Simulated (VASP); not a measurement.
# AlBiH2 in VASP: further runs

Runs on AlBiH2. Level: PBE+D3(BJ). Tasks: single point.

Everything below comes from runs of VASP 6.6.1. Logs are shortened: lines on timing, memory, paths and dates and some standing lists are left out, and cuts for length are marked.

**1. The cell of the first run**

The cell holds a slab with vacuum, 8 atoms: a = 4.571 Å, b = 4.571 Å, c = 25.892 Å, α = 90.00°, β = 90.00°, γ = 120.00°.

The cell was built by a generator and needn't be a form met in nature.

**2. Single point, PBE+D3(BJ) (upper layer slid by (4/9, 8/9) of the cell)**

File INCAR:

```
SYSTEM = AlBiH2
ALGO = Fast
DIPOL = 0.5 0.5 0.383
EDIFF = 1E-6
ENCUT = 520
GGA = PE
IDIPOL = 3
ISIF = 2
ISMEAR = 0
IVDW = 12
LASPH = .True.
LCHARG = .False.
LDIPOL = .True.
LREAL = .False.
LWAVE = .False.
NBANDS = 30
NELM = 80
PREC = Accurate
SIGMA = 0.05
```

File KPOINTS:

```
k-points
0
Gamma
  6 6 1
  0 0 0
```

File POSCAR:

```
AlBiH2
1.0
    4.5707521022      0.0000000000      0.0000000000
   -2.2853760511      3.9583874349      0.0000000000
    0.0000000000      0.0000000000     25.8921327626
Al Bi H
2 2 4
Direct
    0.3333333333      0.6666666667      0.2742645723
    0.4444444444      1.8888888889      0.5270852434
    0.6666666667      0.3333333333      0.2428310938
    0.7777777778      1.5555555556      0.4956517649
    0.3333333333      0.6666666667      0.3358574769
    0.6666666667      0.3333333333      0.1737979656
    0.4444444444      1.8888888889      0.5886781480
    0.7777777778      1.5555555556      0.4266186367
```

Potentials or basis: VASP PAW PBE potentials, release 64 (Al, Bi_d, H).

Started as:

```sh
$ cat potpaw_PBE.64/Al/POTCAR potpaw_PBE.64/Bi_d/POTCAR potpaw_PBE.64/H/POTCAR > POTCAR
$ mpirun -np 1 vasp_std > vasp.out
```

OUTCAR:

```text
SYSTEM = AlBiH2
   EDIFF = 1E-6
   ENCUT = 520
   GGA = PE
   ISIF = 2
   ISMEAR = 0
   IVDW = 12
   LASPH = .True.
   LREAL = .False.
   NELM = 80
   PREC = Accurate
 IVDW          = 12

 ion  position               nearest neighbor table
   1  0.333  0.667  0.274-   5 1.59   3 2.76   3 2.76   3 2.76
   2  0.444  0.889  0.527-   7 1.59   4 2.76   4 2.76   4 2.76
   3  0.667  0.333  0.243-   6 1.79   1 2.76   1 2.76   1 2.76
   4  0.778  0.556  0.496-   8 1.79   2 2.76   2 2.76   2 2.76
   5  0.333  0.667  0.336-   1 1.59
   6  0.667  0.333  0.174-   3 1.79
   7  0.444  0.889  0.589-   2 1.59
   8  0.778  0.556  0.427-   4 1.79

  LATTYP: Found a hexagonal cell.
 ALAT       =     4.5707521022
 C/A-ratio  =     5.6647422970

  Lattice vectors:

 A1 = (   4.5707521022,   0.0000000000,   0.0000000000)
 A2 = (  -2.2853760511,   3.9583874349,   0.0000000000)
 A3 = (   0.0000000000,   0.0000000000,  25.8921327626)

Analysis of symmetry for initial positions (statically):
=====================================================================
 Subroutine PRICEL returns:
 Original cell was already a primitive cell.

 Routine SETGRP: Setting up the symmetry group for a
 hexagonal supercell.

 Subroutine GETGRP returns: Found  2 space group operations
 (whereof  2 operations were pure point group operations)
 out of a pool of 24 trial point group operations.

The static configuration has the point symmetry C_1h.

Analysis of symmetry for dynamics (positions and initial velocities):
=====================================================================
 Subroutine PRICEL returns:
 Original cell was already a primitive cell.

 Routine SETGRP: Setting up the symmetry group for a
 hexagonal supercell.

 Subroutine GETGRP returns: Found  2 space group operations
 (whereof  2 operations were pure point group operations)
 out of a pool of 24 trial point group operations.

The dynamic configuration has the point symmetry C_1h.

 Subroutine INISYM returns: Found  2 space group operations
 (whereof  2 operations are pure point group operations),
 and found     1 'primitive' translations

----------------------------------------------------------------------------------------

                                     Primitive cell

  volume of cell :     468.4614

  direct lattice vectors                    reciprocal lattice vectors
     4.570752102  0.000000000  0.000000000     0.218782375  0.126314063  0.000000000
    -2.285376051  3.958387435  0.000000000     0.000000000  0.252628126  0.000000000
     0.000000000  0.000000000 25.892132763     0.000000000  0.000000000  0.038621770

  length of vectors
     4.570752102  4.570752102 25.892132763     0.252628126  0.252628126  0.038621770

  position of ions in fractional coordinates (direct lattice)
     0.333333333  0.666666667  0.274264572
     0.444444444  0.888888889  0.527085243
     0.666666667  0.333333333  0.242831094
     0.777777778  0.555555556  0.495651765
     0.333333333  0.666666667  0.335857477
     0.666666667  0.333333333  0.173797966
     0.444444444  0.888888889  0.588678148
     0.777777778  0.555555556  0.426618637

  ion indices of the primitive-cell ions
   primitive index   ion index
                 1           1
                 2           2
                 3           3
                 4           4
                 5           5
                 6           6
                 7           7
                 8           8

----------------------------------------------------------------------------------------

 KPOINTS: k-points

Automatic generation of k-mesh.
 Grid dimensions read from file:
 generate k-points for:    6    6    1

 Generating k-lattice:

  Cartesian coordinates                     Fractional coordinates (reciprocal lattice)
     0.036463729  0.021052344  0.000000000     0.166666667  0.000000000  0.000000000
     0.000000000  0.042104688  0.000000000     0.000000000  0.166666667  0.000000000
     0.000000000  0.000000000  0.038621770     0.000000000  0.000000000  1.000000000

  Length of vectors
     0.042104688  0.042104688  0.038621770

  Shift w.r.t. Gamma in fractional coordinates (k-lattice)
     0.000000000  0.000000000  0.000000000

 Subroutine IBZKPT returns following result:
 ===========================================

 Found     13 irreducible k-points:

 Following reciprocal coordinates:
            Coordinates               Weight
  0.000000  0.000000  0.000000      1.000000
  0.166667 -0.000000  0.000000      4.000000
  0.000000  0.166667  0.000000      2.000000
  0.333333 -0.000000  0.000000      4.000000
  0.000000  0.333333  0.000000      2.000000
  0.500000  0.000000  0.000000      2.000000
  0.000000  0.500000  0.000000      1.000000
  0.166667  0.166667  0.000000      4.000000
 -0.333333  0.166667  0.000000      2.000000
  0.333333  0.166667  0.000000      4.000000
 -0.166667  0.500000  0.000000      4.000000
  0.500000  0.333333  0.000000      4.000000
  0.333333  0.333333  0.000000      2.000000
   k-points           NKPTS =     13   k-points in BZ     NKDIM =     13   number of bands    NBANDS=     30
   number of dos      NEDOS =    301   number of ions     NIONS =      8
   total plane-waves  NPLWV = 254016
   dimension x,y,z NGX =    36 NGY =   36 NGZ =  196
   dimension x,y,z NGXF=    72 NGYF=   72 NGZF=  392
   ions per type =               2   2   4
   NGX,Y,Z   is equivalent  to a cutoff of  13.09, 13.09, 12.58 a.u.
   NGXF,Y,Z  is equivalent  to a cutoff of  26.19, 26.19, 25.17 a.u.
 SYSTEM =  AlBiH2
   PREC   = accura    normal or accurate (medium, high low for compatibility)
   ISTART =      0    job   : 0-new  1-cont  2-samecut
   ICHARG =      2    charge: 1-file 2-atom 10-const
   ISPIN  =      1    spin polarized calculation?
   LNONCOLLINEAR =      F non collinear calculations
   LSORBIT =      F    spin-orbit coupling
   LASPH  =      T    aspherical Exc in radial PAW
   ENCUT  =  520.0 eV  38.22 Ry    6.18 a.u.   8.50  8.50 48.14*2*pi/ulx,y,z
   NELM   =     80;   NELMIN=  2; NELMDL= -5     # of ELM steps
   EDIFF  = 0.1E-05   stopping-criterion for ELM
   LREAL  =      F    real-space projection
   EDIFFG = 0.1E-04   stopping-criterion for IOM
   NSW    =      0    number of steps for IOM
   IBRION =     -1    ionic relax: 0-MD 1-quasi-New 2-CG
   NFREE  =      0    steps in history (QN), initial steepest desc. (CG)
   ISIF   =      2    stress and relaxation
   ISYM   =      2    0-nonsym 1-usesym 2-fastsym
   POTIM  = 0.5000    time-step for ionic-motion
   TEBEG  =    0.0;   TEEND  =   0.0 temperature during run
   PSTRESS=    0.0 pullay stress
   NELECT =      40.0000    total number of electrons
   NUPDOWN=      -1.0000    fix difference up-down
   EMIN   =  10.00;   EMAX   =-10.00  energy-range for DOS
   EFERMI =   0.00;   METHOD = LEGACY
   ISMEAR =     0;   SIGMA  =   0.05  broadening in eV -4-tet -1-fermi 0-gaus
   EFERMI_NEDOS =   21; number of points for ismear=-14 and -15
   IALGO  =     68    algorithm
   IMIX   =      4    mixing-type and parameters
     AMIX     =   0.40;   BMIX     =  1.00
     AMIX_MAG =   1.60;   BMIX_MAG =  1.00
  volume/ion in A,a.u.               =      58.56       395.17
  Fermi-wavevector in a.u.,A,eV,Ry     =   0.720892  1.362288  7.070748  0.519685
  Thomas-Fermi vector in A             =   1.810460
   LORBIT       =      0    0 simple, 1 ext, 2 COOP (PROOUT), +10 PAW based schemes
   GGA     = PE    functional components
   LHFCALC =     F    Hartree Fock is set to
   AEXX    =    0.0000 exact exchange contribution
   IVDW    =    12    specifies the selected vdW correction
   LEPSILON=     F    determine dielectric tensor
   LRPA    =     F    only Hartree local field effects (RPA)
 non-spin polarized calculation
 RMM-DIIS sequential band-by-band and
 Gauss-broadening in eV      SIGMA  =   0.05
  energy-cutoff  :      520.00
  volume of cell :      468.46
 maximum number of plane-waves:     12661
 NGX is ok and might be reduce to    36
   NGX = 17   NGY = 17   NGZ = 97

 dipolmoment           0.000000      0.000000     -0.000025 electrons x Angstroem

 number of electron      39.9999992 magnetization

 dipolmoment           0.000000      0.000000      0.147868 electrons x Angstroem

 Free energy of the ion-electron system (eV)
  ---------------------------------------------------
  ext. energy  EPLUGINS =         0.00000000
  ---------------------------------------------------
  free energy    TOTEN  =       -26.74216205 eV

  energy without entropy =      -26.74216205  energy(sigma->0) =      -26.74216205

 E-fermi :  -2.0276     XC(G=0):  -3.4512

 val. band max:       -2.2226498787   @ k =   0.0000   0.0000   0.0000
 cond. band min:      -1.8363791803   @ k =   0.0000   0.0000   0.0000
 fundamental gap:      0.3862706984
 Fermi energy:        -2.0276411945

 k-point     1 :       0.0000    0.0000    0.0000
  band No.  band energies     occupation
      1     -24.8562      2.00000
      2     -24.7663      2.00000
      3     -24.7663      2.00000
      4     -24.7298      2.00000
      5     -24.7298      2.00000
      6     -24.1258      2.00000
[... 22 lines left out ...]
     29       2.0231      0.00000
     30       2.9141      0.00000

 k-point     2 :       0.1667   -0.0000    0.0000
  band No.  band energies     occupation
      1     -24.8547      2.00000
      2     -24.7673      2.00000
      3     -24.7661      2.00000
      4     -24.7300      2.00000
      5     -24.7276      2.00000
      6     -24.1244      2.00000
[... 355 lines left out ...]
 k-point    13 :       0.3333    0.3333    0.0000
  band No.  band energies     occupation
      1     -24.8497      2.00000
      2     -24.7691      2.00000
      3     -24.7669      2.00000
      4     -24.7263      2.00000
      5     -24.7241      2.00000
      6     -24.1194      2.00000
[... 22 lines left out ...]
     29       3.5150      0.00000
     30       3.6078      0.00000

------------------------ aborting loop because EDIFF is reached ----------------------------------------

 vacuum level on the upper side and lower side of the slab       (xc-potential included)         0.589        -0.847

 Edisp (eV)   -0.76368

 E8    (eV) :    -0.3426

  FORCE on cell =-STRESS in cart. coord.  units (eV):
  Direction    XX          YY          ZZ          XY          YZ          ZX
  --------------------------------------------------------------------------------------
  -------------------------------------------------------------------------------------
  Total      -0.19179    -0.18922    -0.43810     0.00000    -0.00393     0.00000
  in kB      -0.65592    -0.64714    -1.49835     0.00000    -0.01345     0.00000
  external pressure =       -0.93 kB  Pullay stress =        0.00 kB

 VOLUME and BASIS-vectors are now :
 -----------------------------------------------------------------------------
  energy-cutoff  :      520.00
  volume of cell :      468.46
      direct lattice vectors                 reciprocal lattice vectors
     4.570752102  0.000000000  0.000000000     0.218782375  0.126314063  0.000000000
    -2.285376051  3.958387435  0.000000000     0.000000000  0.252628126  0.000000000
     0.000000000  0.000000000 25.892132763     0.000000000  0.000000000  0.038621770

 POSITION                                       TOTAL-FORCE (eV/Angst)
 -----------------------------------------------------------------------------------
     -0.00000      2.63892      7.10129        -0.000000      0.000217      0.010988
     -0.00000      3.51857     13.64736         0.000000     -0.000944     -0.017399
      2.28538      1.31946      6.28741        -0.000000      0.000398      0.021088
      2.28538      2.19910     12.83348         0.000000     -0.000357     -0.030683
     -0.00000      2.63892      8.69607         0.000000     -0.000189      0.015891
      2.28538      1.31946      4.50000         0.000000     -0.000029      0.009926
     -0.00000      3.51857     15.24213         0.000000      0.000244     -0.002198
      2.28538      2.19910     11.04607         0.000000      0.000660     -0.007614
 -----------------------------------------------------------------------------------
    total drift:                                0.000000     -0.000003      0.000787

  FREE ENERGIE OF THE ION-ELECTRON SYSTEM (eV)
  ---------------------------------------------------
  free  energy   TOTEN  =       -27.5058463703 eV

  energy  without entropy=      -27.5058463696  energy(sigma->0) =      -27.50584637

 vacuum level on the upper side and lower side of the slab         3.381         1.915
```

Wall time 4 min (1 thread of AMD EPYC 9R45 (Zen 5), shared host); peak memory 0.63 GiB.

What came out:

- Free energy: -27.5058 eV
- Largest force: 0.031 eV/Å
- Band gap on the k mesh: 0.39 eV, direct
- Dispersion energy per atom: -0.095 eV

Forces in eV/Å, atoms in the order of the input:
```
Al   0.000  0.000  0.011
Al   0.000 -0.001 -0.017
Bi   0.000  0.000  0.021
Bi   0.000  0.000 -0.031
H    0.000  0.000  0.016
H    0.000  0.000  0.010
H    0.000  0.000 -0.002
H    0.000  0.001 -0.008
```

Levels at points of the mesh, in eV from the valence-band top:
| k point | band 18 | band 19 | band 20 | band 21 | band 22 | band 23 |
| --- | --- | --- | --- | --- | --- | --- |
| (0.00, 0.00, 0.00) | -0.73 | 0.00 | 0.00 | 0.39 | 1.12 | 2.75 |
| (0.50, 0.00, 0.00) | -1.93 | -1.78 | -1.05 | 1.32 | 2.04 | 2.71 |
| (0.00, 0.50, 0.00) | -1.93 | -1.78 | -1.05 | 1.32 | 2.05 | 2.73 |

Caveat: spin-orbit coupling is left out, which as a rule narrows the gap of such compounds by several tenths of an eV.

**3. Single point, PBE+D3(BJ) (upper layer slid by (0/9, 0/9) of the cell)**

File INCAR:

```
PREC = Accurate
ENCUT = 520
EDIFF = 1E-7
ISMEAR = 0
SIGMA = 0.05
LREAL = False
LASPH = True
NELM = 100
ALGO = Normal
ISIF = 2
LWAVE = False
LCHARG = True
LDIPOL = True
IDIPOL = 3
DIPOL = 0.5 0.5 0.383
GGA = PE
IVDW = 12
LELF = True
LVHAR = True
LVACPOTAV = True
NBANDS = 30
```

File KPOINTS:

```
Automatic mesh
0
Gamma
  6 6 1
```

File POSCAR:

```
AlBiH2
1.0
    4.5707521022      0.0000000000      0.0000000000
   -2.2853760511      3.9583874349      0.0000000000
    0.0000000000      0.0000000000     25.8921327626
Al Bi H
2 2 4
Direct
    0.3333333333      0.6666666667      0.2742645723
    0.0000000000      1.0000000000      0.5270852434
    0.6666666667      0.3333333333      0.2428310938
    0.3333333333      0.6666666667      0.4956517649
    0.3333333333      0.6666666667      0.3358574769
    0.6666666667      0.3333333333      0.1737979656
    0.0000000000      1.0000000000      0.5886781480
    0.3333333333      0.6666666667      0.4266186367
```

Potentials or basis: VASP PAW PBE potentials, release 64 (Al, Bi_d, H).

Started as:

```sh
$ cat potpaw_PBE.64/Al/POTCAR potpaw_PBE.64/Bi_d/POTCAR potpaw_PBE.64/H/POTCAR > POTCAR
$ mpirun -np 1 vasp_std > vasp.out
```

OUTCAR:

```text
PREC = Accurate
   ENCUT = 520
   EDIFF = 1E-7
   ISMEAR = 0
   LREAL = False
   LASPH = True
   NELM = 100
   ISIF = 2
   GGA = PE
   IVDW = 12
 IVDW          = 12

 ion  position               nearest neighbor table
   1  0.333  0.667  0.274-   5 1.59   3 2.76   3 2.76   3 2.76
   2  0.000  0.000  0.527-   7 1.59   4 2.76   4 2.76   4 2.76
   3  0.667  0.333  0.243-   6 1.79   1 2.76   1 2.76   1 2.76
   4  0.333  0.667  0.496-   8 1.79   2 2.76   2 2.76   2 2.76
   5  0.333  0.667  0.336-   1 1.59
   6  0.667  0.333  0.174-   3 1.79
   7  0.000  0.000  0.589-   2 1.59
   8  0.333  0.667  0.427-   4 1.79

  LATTYP: Found a hexagonal cell.
 ALAT       =     4.5707521022
 C/A-ratio  =     5.6647422970

[... 429 lines left out ...]
  in kB      -0.62786    -0.62786    -0.92788     0.00000     0.00000     0.00000
  external pressure =       -0.73 kB  Pullay stress =        0.00 kB

 VOLUME and BASIS-vectors are now :
 -----------------------------------------------------------------------------
  energy-cutoff  :      520.00
  volume of cell :      468.46
      direct lattice vectors                 reciprocal lattice vectors
     4.570752102  0.000000000  0.000000000     0.218782375  0.126314063  0.000000000
    -2.285376051  3.958387435  0.000000000     0.000000000  0.252628126  0.000000000
     0.000000000  0.000000000 25.892132763     0.000000000  0.000000000  0.038621770

 POSITION                                       TOTAL-FORCE (eV/Angst)
 -----------------------------------------------------------------------------------
     -0.00000      2.63892      7.10129         0.000000      0.000000     -0.015128
      0.00000      0.00000     13.64736         0.000000     -0.000000     -0.003896
      2.28538      1.31946      6.28741        -0.000000     -0.000000      0.019187
     -0.00000      2.63892     12.83348        -0.000000      0.000000     -0.009726
     -0.00000      2.63892      8.69607         0.000000      0.000000      0.024515
      2.28538      1.31946      4.50000         0.000000      0.000000      0.008604
      0.00000      0.00000     15.24213         0.000000      0.000000     -0.003600
     -0.00000      2.63892     11.04607         0.000000      0.000000     -0.019957
 -----------------------------------------------------------------------------------
    total drift:                                0.000000      0.000000      0.000367

  FREE ENERGIE OF THE ION-ELECTRON SYSTEM (eV)
  ---------------------------------------------------
  free  energy   TOTEN  =       -27.5050845381 eV

  energy  without entropy=      -27.5050836097  energy(sigma->0) =      -27.50508407

 vacuum level on the upper side and lower side of the slab         3.559         1.961
```

Run time: 2.3 min. Hardware: 1 thread of AMD EPYC 9R45 (Zen 5), shared host; peak memory 0.56 GiB.

What came out:

| Property | Result |
| --- | --- |
| Free energy | -27.5051 eV |
| Largest force | 0.025 eV/Å |
| Band gap on the k mesh | 0.28 eV, direct |
| Dispersion energy per atom | -0.096 eV |
| Ionisation potential of the upper face | 5.72 eV |

Forces in eV/Å, atoms in the order of the input:
```
Al   0.000  0.000 -0.015
Al   0.000  0.000 -0.004
Bi   0.000  0.000  0.019
Bi   0.000  0.000 -0.010
H    0.000  0.000  0.025
H    0.000  0.000  0.009
H    0.000  0.000 -0.004
H    0.000  0.000 -0.020
```

Levels at points of the mesh, in eV from the valence-band top:
```tsv
k point	band 17	band 18	band 19	band 20	band 21	band 22	band 23	band 24
(0.00, 0.00, 0.00)	-0.84	-0.84	0.00	0.00	0.28	1.11	2.60	3.22
(0.50, 0.00, 0.00)	-2.65	-1.92	-1.89	-1.05	1.20	2.05	2.62	3.31
```

Caveat: spin-orbit coupling is left out, which as a rule narrows the gap of such compounds by several tenths of an eV.
